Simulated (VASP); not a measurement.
All values below come from PBEsol GGA, VASP's PBE PAW potentials (set 64) (plane waves; VASP). For the alloy's cell: Settings: 400 eV cut-off, 5×5×5 Γ-centred mesh, tetrahedra with Blöchl corrections, potentials Zn Se S.

```
end member          E (eV/atom)  V (Å³/atom)  gap (eV)
------------------  -----------  -----------  --------
ZnS (zinc blende)       -3.7936        19.20      2.09
ZnSe (zinc blende)      -3.3859        22.36      1.24
```

An ordered cell with a fraction 0.50 of the second end member relaxes to

```yaml
crystal:
  lattice:
    - [5.49281, 0.00000, 0.00000]
    - [0.00000, 5.49281, 0.00000]
    - [0.00000, 0.00000, 5.48711]
  atoms:
    - { symbol: Zn, position: [0.00000, 0.00000, 0.98639] }
    - { symbol: Zn, position: [0.50000, 0.50000, 0.98639] }
    - { symbol: Zn, position: [0.50000, 0.00000, 0.51361] }
    - { symbol: Zn, position: [0.00000, 0.50000, 0.51361] }
    - { symbol: Se, position: [0.25000, 0.25000, 0.25000] }
    - { symbol: Se, position: [0.75000, 0.75000, 0.25000] }
    - { symbol: S, position: [0.75000, 0.25000, 0.75000] }
    - { symbol: S, position: [0.25000, 0.75000, 0.75000] }
```

Task: Estimate the mixing energy, the deviation from a linear volume and the gap.

Result: Its energy is -3.5797 eV/atom, so the mixing energy is 10 meV/atom. The volume of 20.69 Å³/atom lies -0.4 % from the linear mean. The cell is gapped, 1.56 eV.
